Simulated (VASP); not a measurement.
Elastic constants (GPa) of a crystal from VASP with LDA (Ceperley-Alder, Perdew-Zunger), VASP's LDA PAW potentials (set 64):

```json
[
 {"": "xx", "xx": "307.8", "yy": "113.0", "zz": "141.3", "yz": "0.0", "xz": "0.0", "xy": "0.0"},
 {"": "yy", "xx": "113.0", "yy": "307.8", "zz": "141.3", "yz": "0.0", "xz": "0.0", "xy": "0.0"},
 {"": "zz", "xx": "141.3", "yy": "141.3", "zz": "420.9", "yz": "0.0", "xz": "0.0", "xy": "0.0"},
 {"": "yz", "xx": "0.0", "yy": "0.0", "zz": "0.0", "yz": "210.3", "xz": "0.0", "xy": "0.0"},
 {"": "xz", "xx": "0.0", "yy": "0.0", "zz": "0.0", "yz": "0.0", "xz": "210.3", "xy": "0.0"},
 {"": "xy", "xx": "0.0", "yy": "0.0", "zz": "0.0", "yz": "0.0", "xz": "0.0", "xy": "97.4"}
]
```

Finite-difference elastic constants of metals are sensitive to mesh and smearing; shear constants can be off by tens of GPa.

Task: Work out the Voigt, Reuss and Hill moduli, Young's modulus and Poisson's ratio.

Result: All eigenvalues are positive (smallest 97.4 GPa), so the crystal is stable. K_V = (C11+C22+C33+2(C12+C13+C23))/9 = (1036.5 + 2×395.6)/9 = 203.1 GPa; G_V = (1036.5 − 395.6 + 3×518.0)/15 = 146.3 GPa. From the compliances, K_R = 196.7 GPa and G_R = 128.4 GPa. Hill: K = 199.9 GPa, G = 137.4 GPa, E = 9KG/(3K+G) = 335.3 GPa, ν = (3K−2G)/(2(3K+G)) = 0.220. K/G = 1.45, below Pugh's 1.75; universal anisotropy A^U = 0.73.

Task: With a density of 5.54 g/cm³, what are the mean sound speeds?

Result: v_l = √((K+4G/3)/ρ) = 8.32 km/s and v_t = √(G/ρ) = 4.98 km/s. The crystal is VS (space group P6_3/mmc), hexagonal.

The structure comes from a computed database's VS entry (P6_3/mmc); how it stands against other phases isn't given here. It was relaxed first, which changed the volume by -7 %. The run is not spin-polarised, so no magnetic state was tried.
